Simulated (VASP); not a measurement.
# LuBi2BrO4 (P4/mmm) in VASP: single point with r2SCAN

Aim: the single point of LuBi2BrO4 with r2SCAN.

Everything below comes from runs of VASP 6.6.1. Logs are shortened: lines on timing, memory, paths and dates and some standing lists are left out, and cuts for length are marked.

## Step 1: The cell of the first run

The structure is tetragonal, space group P4/mmm (No. 123). Conventional cell: a = 3.809 Å, b = 3.809 Å, c = 9.032 Å, α = 90.00°, β = 90.00°, γ = 90.00°. Lu (site symmetry 4/mmm) has 8 O at 2.32 Å within 3.1 Å. Within 2.9 Å of Bi (site symmetry 4mm) lie 4 O at 2.21 Å. Br (site symmetry 4/mmm) has 8 Bi at 3.39 Å and 8 O at 3.71 Å and 4 Br at 3.81 Å and 2 Lu at 4.52 Å within 4.6 Å. Within 2.9 Å of O (site symmetry 2mm) lie 2 Bi at 2.21 Å and 2 Lu at 2.32 Å and 5 O at 2.66 to 2.69 Å.

## Step 2: Single point, r2SCAN

File POSCAR:

```
LuBi2BrO4
1.0
    3.8085330000      0.0000000000      0.0000000000
    0.0000000000      3.8085330000      0.0000000000
    0.0000000000      0.0000000000      9.0324880000
Lu Bi Br O
1 2 1 4
Direct
    0.0000000000      0.0000000000      0.0000000000
    0.5000000000      0.5000000000      0.7282000000
    0.5000000000      0.5000000000      0.2718000000
    0.0000000000      0.0000000000      0.5000000000
    0.5000000000      0.0000000000      0.8530000000
    0.0000000000      0.5000000000      0.8530000000
    0.5000000000      0.0000000000      0.1470000000
    0.0000000000      0.5000000000      0.1470000000
```

File INCAR.step1:

```
SYSTEM = LuBi2BrO4
PREC = Accurate
ENCUT = 520
ISMEAR = -1
SIGMA = 0.0354
LREAL = .False.
LASPH = .True.
NELM = 100
NBANDS = 53
GGA = PE
ALGO = Normal
EDIFF = 1E-4
LWAVE = .True.
LCHARG = .False.
```

File INCAR.step2:

```
SYSTEM = LuBi2BrO4
PREC = Accurate
ENCUT = 520
EDIFF = 1E-6
ISMEAR = -1
SIGMA = 0.0354
LREAL = .False.
LASPH = .True.
NELM = 100
ALGO = Normal
ISIF = 2
LWAVE = .False.
LCHARG = .True.
METAGGA = R2SCAN
LMIXTAU = .True.
LELF = .True.
LVHAR = .True.
NBANDS = 53
ISTART = 1
```

File KPOINTS:

```
regular mesh
0
Gamma
  7 7 3
  0 0 0
```

Potentials or basis: VASP PAW PBE potentials, release 64 (Lu, Bi_d, Br, O).

The run is started by

```console
cat potpaw_PBE.64/Lu/POTCAR potpaw_PBE.64/Bi_d/POTCAR potpaw_PBE.64/Br/POTCAR potpaw_PBE.64/O/POTCAR > POTCAR
cp INCAR.step1 INCAR
mpirun -np 1 vasp_std > vasp.out
cp INCAR.step2 INCAR
mpirun -np 1 vasp_std > vasp.out
```

OUTCAR:

```text
SYSTEM = LuBi2BrO4
   PREC = Accurate
   ENCUT = 520
   EDIFF = 1E-6
   ISMEAR = -1
   LREAL = .False.
   LASPH = .True.
   NELM = 100
   ISIF = 2
   METAGGA = R2SCAN
   ISTART = 1

 ion  position               nearest neighbor table
   1  0.000  0.000  0.000-   5 2.32   6 2.32   7 2.32   8 2.32   6 2.32   8 2.32   5 2.32   7 2.32
                             2 3.64   3 3.64   2 3.64   3 3.64   2 3.64   3 3.64   2 3.64   3 3.64
   2  0.500  0.500  0.728-   5 2.21   6 2.21   5 2.21   6 2.21   1 3.64   1 3.64   1 3.64   1 3.64

   3  0.500  0.500  0.272-   7 2.21   8 2.21   7 2.21   8 2.21   1 3.64   1 3.64   1 3.64   1 3.64

   4  0.000  0.000  0.500-
   5  0.500  0.000  0.853-   2 2.21   2 2.21   1 2.32   1 2.32
   6  0.000  0.500  0.853-   2 2.21   2 2.21   1 2.32   1 2.32
   7  0.500  0.000  0.147-   3 2.21   3 2.21   1 2.32   1 2.32
   8  0.000  0.500  0.147-   3 2.21   3 2.21   1 2.32   1 2.32

  LATTYP: Found a simple tetragonal cell.
 ALAT       =     3.8085330000
 C/A-ratio  =     2.3716449352

  Lattice vectors:

 A1 = (   3.8085330000,   0.0000000000,   0.0000000000)
 A2 = (   0.0000000000,   3.8085330000,   0.0000000000)
 A3 = (   0.0000000000,   0.0000000000,   9.0324880000)

Analysis of symmetry for initial positions (statically):
=====================================================================
 Subroutine PRICEL returns:
 Original cell was already a primitive cell.

 Routine SETGRP: Setting up the symmetry group for a
 simple tetragonal supercell.

 Subroutine GETGRP returns: Found 16 space group operations
 (whereof 16 operations were pure point group operations)
 out of a pool of 16 trial point group operations.

The static configuration has the point symmetry D_4h.

Analysis of symmetry for dynamics (positions and initial velocities):
=====================================================================
 Subroutine PRICEL returns:
 Original cell was already a primitive cell.

 Routine SETGRP: Setting up the symmetry group for a
 simple tetragonal supercell.

 Subroutine GETGRP returns: Found 16 space group operations
 (whereof 16 operations were pure point group operations)
 out of a pool of 16 trial point group operations.

The dynamic configuration has the point symmetry D_4h.

 Subroutine INISYM returns: Found 16 space group operations
 (whereof 16 operations are pure point group operations),
[... 104 lines left out ...]
   LREAL  =      F    real-space projection
   EDIFFG = 0.1E-04   stopping-criterion for IOM
   NSW    =      0    number of steps for IOM
   IBRION =     -1    ionic relax: 0-MD 1-quasi-New 2-CG
   NFREE  =      0    steps in history (QN), initial steepest desc. (CG)
   ISIF   =      2    stress and relaxation
   ISYM   =      2    0-nonsym 1-usesym 2-fastsym
   POTIM  = 0.5000    time-step for ionic-motion
   TEBEG  =    0.0;   TEEND  =   0.0 temperature during run
   PSTRESS=    0.0 pullay stress
   NELECT =      86.0000    total number of electrons
   NUPDOWN=      -1.0000    fix difference up-down
   EMIN   =  10.00;   EMAX   =-10.00  energy-range for DOS
   EFERMI =   0.00;   METHOD = LEGACY
   ISMEAR =    -1;   SIGMA  =   0.04  broadening in eV -4-tet -1-fermi 0-gaus
   EFERMI_NEDOS =   21; number of points for ismear=-14 and -15
   IALGO  =     38    algorithm
   IMIX   =      4    mixing-type and parameters
     AMIX     =   0.40;   BMIX     =  1.00
     AMIX_MAG =   1.60;   BMIX_MAG =  1.00
  volume/ion in A,a.u.               =      16.38       110.52
  Fermi-wavevector in a.u.,A,eV,Ry     =   1.422766  2.688637 27.541757  2.024262
  Thomas-Fermi vector in A             =   2.543435
   LORBIT       =      0    0 simple, 1 ext, 2 COOP (PROOUT), +10 PAW based schemes
   METAGGA = R2SCAN    functional components
   LHFCALC =     F    Hartree Fock is set to
   AEXX    =    0.0000 exact exchange contribution
   IVDW    =     0    specifies the selected vdW correction
   LEPSILON=     F    determine dielectric tensor
   LRPA    =     F    only Hartree local field effects (RPA)
 non-spin polarized calculation
  energy-cutoff  :      520.00
  volume of cell :      131.02
 maximum number of plane-waves:      3548
   NGX = 15   NGY = 15   NGZ = 33

 number of electron      85.9999980 magnetization

 Free energy of the ion-electron system (eV)
  ---------------------------------------------------
  ext. energy  EPLUGINS =         0.00000000
  ---------------------------------------------------
  free energy    TOTEN  =      -209.37663162 eV

  energy without entropy =     -209.37663162  energy(sigma->0) =     -209.37663162

 E-fermi :   5.1961     XC(G=0): -11.4509

 val. band max:        4.4448509168   @ k =   0.4286   0.0000   0.3333
 cond. band min:       6.3477131552   @ k =   0.0000   0.0000   0.0000
 fundamental gap:      1.9028622383
 Fermi energy:         5.1961404936

 k-point     1 :       0.0000    0.0000    0.0000
  band No.  band energies     occupation
      1     -50.6195      2.00000
      2     -20.9147      2.00000
      3     -20.6839      2.00000
      4     -20.6839      2.00000
      5     -18.4404      2.00000
      6     -18.4322      2.00000
[... 1109 lines left out ...]
     52      13.2914      0.00000
     53      13.9226      0.00000

------------------------ aborting loop because EDIFF is reached ----------------------------------------

  FORCE on cell =-STRESS in cart. coord.  units (eV):
  Direction    XX          YY          ZZ          XY          YZ          ZX
  --------------------------------------------------------------------------------------
  -------------------------------------------------------------------------------------
  Total        3.9155732      3.9155732      3.1819695      0.0000000     -0.0000000      0.0000000
  in kB       47.8831911     47.8831911     38.9120185      0.0000000     -0.0000000      0.0000000
  external PRESSURE =      44.8928002 kB  Pullay stress =       0.0000000 kB

 VOLUME and BASIS-vectors are now :
 -----------------------------------------------------------------------------
  energy-cutoff  :      520.00
  volume of cell :      131.02
      direct lattice vectors                 reciprocal lattice vectors
     3.808533000  0.000000000  0.000000000     0.262568291  0.000000000  0.000000000
     0.000000000  3.808533000  0.000000000     0.000000000  0.262568291  0.000000000
     0.000000000  0.000000000  9.032488000     0.000000000  0.000000000  0.110711467

 POSITION                                       TOTAL-FORCE (eV/Angst)
 -----------------------------------------------------------------------------------
      0.00000      0.00000      0.00000         0.000000      0.000000     -0.000000
      1.90427      1.90427      6.57746         0.000000     -0.000000     -0.066999
      1.90427      1.90427      2.45503         0.000000     -0.000000      0.066999
      0.00000      0.00000      4.51624         0.000000      0.000000     -0.000000
      1.90427      0.00000      7.70471        -0.000000      0.000000     -0.121200
      0.00000      1.90427      7.70471         0.000000      0.000000     -0.121200
      1.90427      0.00000      1.32778         0.000000      0.000000      0.121200
      0.00000      1.90427      1.32778         0.000000      0.000000      0.121200
 -----------------------------------------------------------------------------------
    total drift:                               -0.000000      0.000000      0.000000

  FREE ENERGIE OF THE ION-ELECTRON SYSTEM (eV)
  ---------------------------------------------------
  free  energy   TOTEN  =      -209.3766316162 eV

  energy  without entropy=     -209.3766316161  energy(sigma->0) =     -209.37663162
```

OUTCAR.step1:

```text
SYSTEM = LuBi2BrO4
   PREC = Accurate
   ENCUT = 520
   ISMEAR = -1
   LREAL = .False.
   LASPH = .True.
   NELM = 100
[... 1359 lines left out ...]
      0.00000      1.90427      7.70471        -0.000000     -0.000000     -0.022741
      1.90427      0.00000      1.32778         0.000000     -0.000000      0.022741
      0.00000      1.90427      1.32778        -0.000000     -0.000000      0.022741
 -----------------------------------------------------------------------------------
    total drift:                               -0.000000      0.000000      0.000000

  FREE ENERGIE OF THE ION-ELECTRON SYSTEM (eV)
  ---------------------------------------------------
  free  energy   TOTEN  =       -49.2273758904 eV

  energy  without entropy=      -49.2273758903  energy(sigma->0) =      -49.22737589
```

It took 11 min on 1 thread of Intel Xeon 8259CL, shared host; peak memory 0.34 GiB.

Results:

```
Free energy            : -209.3766 eV
Pressure               : 4.5 GPa
Largest force          : 0.121 eV/Å
Band gap on the k mesh : 1.90 eV (least direct gap 2.11 eV)
```

Forces in eV/Å, atoms in the order of the input:
```
Lu   0.000  0.000  0.000
Bi   0.000  0.000 -0.067
Bi   0.000  0.000  0.067
Br   0.000  0.000  0.000
O    0.000  0.000 -0.121
O    0.000  0.000 -0.121
O    0.000  0.000  0.121
O    0.000  0.000  0.121
```

Levels at points of the mesh, in eV from the valence-band top:
| k point | band 40 | band 41 | band 42 | band 43 | band 44 | band 45 | band 46 | band 47 |
| --- | --- | --- | --- | --- | --- | --- | --- | --- |
| (0.00, 0.00, 0.00) | -0.77 | -0.77 | -0.72 | -0.21 | 1.90 | 4.45 | 5.88 | 5.88 |

Caveat: the cell stands under pressure; the PAW data sets were made with another functional, which shifts forces and pressure a little; spin-orbit coupling is left out, which moves the levels of the heavy elements. A k mesh can miss the band edges.
